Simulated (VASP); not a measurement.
# Rb3ScBr6 (P1) in VASP: single point with PBE

Aim: the single point of Rb3ScBr6 with PBE.

Program: VASP 6.6.1. These are calculated values, not measurements. Logs are shortened: lines on timing, memory, paths and dates and some standing lists are left out, and cuts for length are marked.

### Step 1. The cell of the first run

The typed cell holds 10 atoms: a = 7.630 Å, b = 7.571 Å, c = 7.639 Å, α = 59.91°, β = 60.27°, γ = 60.07°.

### Step 2. Single point, PBE

The input, INCAR:

```
  ALGO = Normal
  EDIFF = 1E-6
  ENCUT = 520
  GGA = PE
  ISIF = 2
  ISMEAR = 0
  LASPH = T
  LCHARG = F
  LREAL = F
  LWAVE = F
  NBANDS = 51
  NELM = 100
  PREC = Accurate
  SIGMA = 0.1
```

The input, KPOINTS:

```
k-points
0
Gamma
  3 3 3
```

The input, POSCAR:

```
Rb3ScBr6
1.0
   -0.0226240000      5.3992520000      5.3912440000
    5.3617750000      0.0228720000      5.3457480000
    5.4052910000      5.3972720000     -0.0206440000
Rb Br Sc
3 6 1
Direct
    0.2611514201      0.2408180038      0.2527315064
    0.7584859469      0.7576373224      0.7570243918
    0.4968669862      0.5096053017      0.5019221263
    0.2340574026      0.7520963909      0.7636283946
    0.7641047752      0.2474834998      0.7650508112
    0.7783798471      0.2202035402      0.2357738425
    0.2384301103      0.7558429571      0.2375933824
    0.7654314694      0.7664246319      0.2462584698
    0.2204000597      0.2270654243      0.7765954905
    0.9983139172      1.0000498816      0.9927616108
```

Potentials or basis: VASP PAW PBE potentials, release 64 (Rb_sv, Br, Sc_sv).

On the command line:

```bash
> cat potpaw_PBE.64/Rb_sv/POTCAR potpaw_PBE.64/Br/POTCAR potpaw_PBE.64/Sc_sv/POTCAR > POTCAR
> mpirun -np 1 vasp_std > vasp.out
```

OUTCAR:

```text
EDIFF = 1E-6
   ENCUT = 520
   GGA = PE
   ISIF = 2
   ISMEAR = 0
   LASPH = T
   LREAL = F
   NELM = 100
   PREC = Accurate

 ion  position               nearest neighbor table
   1  0.261  0.241  0.253-   8 3.73   7 3.76   5 3.80   4 3.80   4 3.80   9 3.81   6 3.81   7 3.82
                             6 3.83   9 3.86   5 3.87   8 3.89   3 4.52  10 4.61   3 4.68   3 4.69
   2  0.758  0.758  0.757-   4 3.63   6 3.75   5 3.76   9 3.79   8 3.80   5 3.81   7 3.84   8 3.84
                             7 3.84   9 3.86   6 3.87   4 4.00  10 4.46   3 4.61   3 4.65   3 4.65
   3  0.497  0.510  0.502-   4 2.72   7 2.82   8 2.83   5 2.86   6 3.00   9 3.01   1 4.52   2 4.61
                             2 4.65   2 4.65   1 4.68   1 4.69   2 4.75   1 4.78
   4  0.234  0.752  0.764-  10 2.57   3 2.72   2 3.63   1 3.80   1 3.80   2 4.00
   5  0.764  0.247  0.765-  10 2.49   3 2.86   2 3.76   1 3.80   2 3.81   1 3.87
   6  0.778  0.220  0.236-  10 2.50   3 3.00   2 3.75   1 3.81   1 3.83   2 3.87
   7  0.238  0.756  0.238-  10 2.61   3 2.82   1 3.76   1 3.82   2 3.84   2 3.84
   8  0.765  0.766  0.246-  10 2.51   3 2.83   1 3.73   2 3.80   2 3.84   1 3.89
   9  0.220  0.227  0.777-  10 2.42   3 3.01   2 3.79   1 3.81   1 3.86   2 3.86
  10  0.998  0.000  0.993-   9 2.42   5 2.49   6 2.50   8 2.51   4 2.57   7 2.61   2 4.46   1 4.61

  LATTYP: Found a triclinic cell.
 ALAT       =     7.5714051509
 B/A-ratio  =     1.0088742314
 C/A-ratio  =     1.0049862313
 COS(alpha) =     0.0015036564
 COS(beta)  =     0.4947536721
 COS(gamma) =     0.5013416134

  Lattice vectors:

 A1 = (  -5.3617750000,  -0.0228720000,  -5.3457480000)
 A2 = (  -5.4052910000,  -5.3972720000,   0.0206440000)
 A3 = (  -5.3843990000,   5.3763800000,   0.0454960000)

Analysis of symmetry for initial positions (statically):
=====================================================================
 Subroutine PRICEL returns:
 Original cell was already a primitive cell.

 Routine SETGRP: Setting up the symmetry group for a
 triclinic supercell.

 Subroutine GETGRP returns: Found  1 space group operations
 (whereof  1 operations were pure point group operations)
 out of a pool of  2 trial point group operations.

The static configuration has the point symmetry C_1 .

Analysis of symmetry for dynamics (positions and initial velocities):
=====================================================================
 Subroutine PRICEL returns:
 Original cell was already a primitive cell.

 Routine SETGRP: Setting up the symmetry group for a
 triclinic supercell.

 Subroutine GETGRP returns: Found  1 space group operations
 (whereof  1 operations were pure point group operations)
 out of a pool of  2 trial point group operations.

The dynamic configuration has the point symmetry C_1 .

 Subroutine INISYM returns: Found  1 space group operations
 (whereof  1 operations are pure point group operations),
 and found     1 'primitive' translations

----------------------------------------------------------------------------------------

                                     Primitive cell

  volume of cell :     312.6140

  direct lattice vectors                    reciprocal lattice vectors
    -0.022624000  5.399252000  5.391244000    -0.092295700  0.092785390  0.092175424
     5.361775000  0.022872000  5.345748000     0.093436225 -0.093216476  0.093747036
     5.405291000  5.397272000 -0.020644000     0.091933604  0.092854380 -0.092606510

  length of vectors
     7.630068537  7.571405151  7.638595552     0.160074775  0.161889303  0.160155204

  position of ions in fractional coordinates (direct lattice)
     0.261151420  0.240818004  0.252731506
     0.758485947  0.757637322  0.757024392
     0.496866986  0.509605302  0.501922126
     0.234057403  0.752096391  0.763628395
     0.764104775  0.247483500  0.765050811
     0.778379847  0.220203540  0.235773843
     0.238430110  0.755842957  0.237593382
     0.765431469  0.766424632  0.246258470
     0.220400060  0.227065424  0.776595490
     0.998313917  0.000049882  0.992761611

  ion indices of the primitive-cell ions
   primitive index   ion index
                 1           1
                 2           2
                 3           3
                 4           4
                 5           5
                 6           6
                 7           7
                 8           8
                 9           9
                10          10

----------------------------------------------------------------------------------------

 KPOINTS: k-points

Automatic generation of k-mesh.
 Grid dimensions read from file:
 generate k-points for:    3    3    3

 Generating k-lattice:

  Cartesian coordinates                     Fractional coordinates (reciprocal lattice)
    -0.030765233  0.030928463  0.030725141     0.333333333  0.000000000  0.000000000
     0.031145408 -0.031072159  0.031249012     0.000000000  0.333333333  0.000000000
     0.030644535  0.030951460 -0.030868837     0.000000000  0.000000000  0.333333333

  Length of vectors
     0.053358258  0.053963101  0.053385068

  Shift w.r.t. Gamma in fractional coordinates (k-lattice)
     0.000000000  0.000000000  0.000000000

 Subroutine IBZKPT returns following result:
 ===========================================

 Found     14 irreducible k-points:

 Following reciprocal coordinates:
            Coordinates               Weight
  0.000000  0.000000  0.000000      1.000000
  0.333333  0.000000 -0.000000      2.000000
  0.000000  0.333333 -0.000000      2.000000
  0.333333  0.333333 -0.000000      2.000000
 -0.333333  0.333333 -0.000000      2.000000
  0.000000  0.000000  0.333333      2.000000
  0.333333  0.000000  0.333333      2.000000
 -0.333333  0.000000  0.333333      2.000000
 -0.000000  0.333333  0.333333      2.000000
  0.333333  0.333333  0.333333      2.000000
 -0.333333  0.333333  0.333333      2.000000
  0.000000 -0.333333  0.333333      2.000000
  0.333333 -0.333333  0.333333      2.000000
 -0.333333 -0.333333  0.333333      2.000000
   k-points           NKPTS =     14   k-points in BZ     NKDIM =     14   number of bands    NBANDS=     51
   number of dos      NEDOS =    301   number of ions     NIONS =     10
   total plane-waves  NPLWV = 201600
   dimension x,y,z NGX =    60 NGY =   56 NGZ =   60
   dimension x,y,z NGXF=   120 NGYF=  112 NGZF=  120
   ions per type =               3   6   1
   NGX,Y,Z   is equivalent  to a cutoff of  13.07, 12.30, 13.06 a.u.
   NGXF,Y,Z  is equivalent  to a cutoff of  26.15, 24.59, 26.12 a.u.
 SYSTEM =  unknown system
   PREC   = accura    normal or accurate (medium, high low for compatibility)
   ISTART =      0    job   : 0-new  1-cont  2-samecut
   ICHARG =      2    charge: 1-file 2-atom 10-const
   ISPIN  =      1    spin polarized calculation?
   LNONCOLLINEAR =      F non collinear calculations
   LSORBIT =      F    spin-orbit coupling
   LASPH  =      T    aspherical Exc in radial PAW
   ENCUT  =  520.0 eV  38.22 Ry    6.18 a.u.  14.19 14.08 14.20*2*pi/ulx,y,z
   NELM   =    100;   NELMIN=  2; NELMDL= -5     # of ELM steps
   EDIFF  = 0.1E-05   stopping-criterion for ELM
   LREAL  =      F    real-space projection
   EDIFFG = 0.1E-04   stopping-criterion for IOM
   NSW    =      0    number of steps for IOM
   IBRION =     -1    ionic relax: 0-MD 1-quasi-New 2-CG
   NFREE  =      0    steps in history (QN), initial steepest desc. (CG)
   ISIF   =      2    stress and relaxation
   ISYM   =      2    0-nonsym 1-usesym 2-fastsym
   POTIM  = 0.5000    time-step for ionic-motion
   TEBEG  =    0.0;   TEEND  =   0.0 temperature during run
   PSTRESS=    0.0 pullay stress
   NELECT =      80.0000    total number of electrons
   NUPDOWN=      -1.0000    fix difference up-down
   EMIN   =  10.00;   EMAX   =-10.00  energy-range for DOS
   EFERMI =   0.00;   METHOD = LEGACY
   ISMEAR =     0;   SIGMA  =   0.10  broadening in eV -4-tet -1-fermi 0-gaus
   EFERMI_NEDOS =   21; number of points for ismear=-14 and -15
   IALGO  =     38    algorithm
   IMIX   =      4    mixing-type and parameters
     AMIX     =   0.40;   BMIX     =  1.00
     AMIX_MAG =   1.60;   BMIX_MAG =  1.00
  volume/ion in A,a.u.               =      31.26       210.96
  Fermi-wavevector in a.u.,A,eV,Ry     =   1.039366  1.964118 14.698137  1.080283
  Thomas-Fermi vector in A             =   2.173893
   LORBIT       =      0    0 simple, 1 ext, 2 COOP (PROOUT), +10 PAW based schemes
   GGA     = PE    functional components
   LHFCALC =     F    Hartree Fock is set to
   AEXX    =    0.0000 exact exchange contribution
   IVDW    =     0    specifies the selected vdW correction
   LEPSILON=     F    determine dielectric tensor
   LRPA    =     F    only Hartree local field effects (RPA)
 non-spin polarized calculation
 Gauss-broadening in eV      SIGMA  =   0.10
  energy-cutoff  :      520.00
  volume of cell :      312.61
 maximum number of plane-waves:      8436
 NGX is ok and might be reduce to    60
   NGX = 29   NGY = 29   NGZ = 29

 number of electron      79.9999998 magnetization

 Free energy of the ion-electron system (eV)
  ---------------------------------------------------
  ext. energy  EPLUGINS =         0.00000000
  ---------------------------------------------------
  free energy    TOTEN  =       -34.21265264 eV

  energy without entropy =      -34.21265264  energy(sigma->0) =      -34.21265264

 E-fermi :   0.6304     XC(G=0):  -8.2176

 val. band max:        0.0940752526   @ k =   0.0000   0.0000   0.0000
 cond. band min:       3.5210797815   @ k =   0.0000   0.0000   0.0000
 fundamental gap:      3.4270045289
 Fermi energy:         0.6303698476

 k-point     1 :       0.0000    0.0000    0.0000
  band No.  band energies     occupation
      1     -48.0239      2.00000
      2     -26.7449      2.00000
      3     -26.7059      2.00000
      4     -26.7044      2.00000
      5     -25.2188      2.00000
      6     -25.2153      2.00000
[... 43 lines left out ...]
     50       6.7072      0.00000
     51       6.7466      0.00000

 k-point     2 :       0.3333    0.0000   -0.0000
  band No.  band energies     occupation
      1     -48.0239      2.00000
      2     -26.7449      2.00000
      3     -26.7059      2.00000
      4     -26.7044      2.00000
      5     -25.2185      2.00000
      6     -25.2155      2.00000
[... 43 lines left out ...]
     50       6.7237      0.00000
     51       7.0065      0.00000

 k-point     3 :       0.0000    0.3333   -0.0000
  band No.  band energies     occupation
      1     -48.0239      2.00000
      2     -26.7449      2.00000
      3     -26.7059      2.00000
      4     -26.7044      2.00000
      5     -25.2185      2.00000
      6     -25.2155      2.00000
[... 43 lines left out ...]
     50       6.6877      0.00000
     51       7.0489      0.00000
[... 487 lines left out ...]
 k-point    13 :       0.3333   -0.3333    0.3333
  band No.  band energies     occupation
      1     -48.0239      2.00000
      2     -26.7449      2.00000
      3     -26.7059      2.00000
      4     -26.7044      2.00000
      5     -25.2184      2.00000
      6     -25.2156      2.00000
[... 43 lines left out ...]
     50       7.4608      0.00000
     51       7.5456      0.00000

 k-point    14 :      -0.3333   -0.3333    0.3333
  band No.  band energies     occupation
      1     -48.0239      2.00000
      2     -26.7449      2.00000
      3     -26.7059      2.00000
      4     -26.7044      2.00000
      5     -25.2184      2.00000
      6     -25.2156      2.00000
[... 43 lines left out ...]
     50       7.4089      0.00000
     51       7.5278      0.00000

------------------------ aborting loop because EDIFF is reached ----------------------------------------

  FORCE on cell =-STRESS in cart. coord.  units (eV):
  Direction    XX          YY          ZZ          XY          YZ          ZX
  --------------------------------------------------------------------------------------
  -------------------------------------------------------------------------------------
  Total       15.6359499     15.3791004     16.6098603      0.0040409      0.4519399     -0.0194065
  in kB       80.1357721     78.8193930     85.1271581      0.0207100      2.3162361     -0.0994600
  external PRESSURE =      81.3607744 kB  Pullay stress =       0.0000000 kB

 VOLUME and BASIS-vectors are now :
 -----------------------------------------------------------------------------
  energy-cutoff  :      520.00
  volume of cell :      312.61
      direct lattice vectors                 reciprocal lattice vectors
    -0.022624000  5.399252000  5.391244000    -0.092295700  0.092785390  0.092175424
     5.361775000  0.022872000  5.345748000     0.093436225 -0.093216476  0.093747036
     5.405291000  5.397272000 -0.020644000     0.091933604  0.092854380 -0.092606510

 POSITION                                       TOTAL-FORCE (eV/Angst)
 -----------------------------------------------------------------------------------
      2.65139      2.77959      2.69007         0.028206     -0.033673      0.002336
      8.13706      8.19845      8.12369        -0.031309     -0.037018     -0.056582
      5.43418      5.40338      5.39259        -1.384062      0.117608     -0.610971
      8.15491      5.40245      5.26661         1.369668     -0.025175     -0.134708
      5.44499      8.26044      5.42667        -0.056701     -0.093760     -0.139904
      2.43750      5.48024      5.36872         0.850714      0.047431      0.004250
      5.33153      2.58699      5.32108        -0.187351     -0.676512      0.002113
      5.42318      5.47941      8.21866        -0.125627     -0.049116      0.081904
      5.41021      5.38669      2.38603        -0.123670      0.119818      1.559419
      5.34385     10.74835      5.36193        -0.339868      0.630396     -0.707858
 -----------------------------------------------------------------------------------
    total drift:                                0.000073      0.000334      0.000013

  FREE ENERGIE OF THE ION-ELECTRON SYSTEM (eV)
  ---------------------------------------------------
  free  energy   TOTEN  =       -34.2126526388 eV

  energy  without entropy=      -34.2126526388  energy(sigma->0) =      -34.21265264
```

Wall time 4.5 min (1 thread of Intel Xeon 6975P-C (Granite Rapids), shared host); peak memory 0.56 GiB.

Results:

* Free energy: -34.2127 eV
* Pressure: 8.1 GPa
* Largest force: 1.569 eV/Å
* Band gap on the k mesh: 3.43 eV

Forces in eV/Å, atoms in the order of the input:
```
Rb   0.028 -0.034  0.002
Rb  -0.031 -0.037 -0.057
Rb  -1.384  0.118 -0.611
Br   1.370 -0.025 -0.135
Br  -0.057 -0.094 -0.140
Br   0.851  0.047  0.004
Br  -0.187 -0.677  0.002
Br  -0.126 -0.049  0.082
Br  -0.124  0.120  1.559
Sc  -0.340  0.630 -0.708
```

Levels at points of the mesh, in eV from the valence-band top:
| k point | band 36 | band 37 | band 38 | band 39 | band 40 | band 41 | band 42 | band 43 | band 44 | band 45 |
| --- | --- | --- | --- | --- | --- | --- | --- | --- | --- | --- |
| (0.00, 0.00, 0.00) | -0.26 | -0.20 | -0.05 | -0.01 | 0.00 | 3.43 | 3.45 | 3.46 | 4.32 | 5.27 |

Caveat: the cell stands under pressure; forces of over 1 eV/Å act on the atoms, so gaps and moduli don't describe the material at rest. A k mesh can miss the band edges.
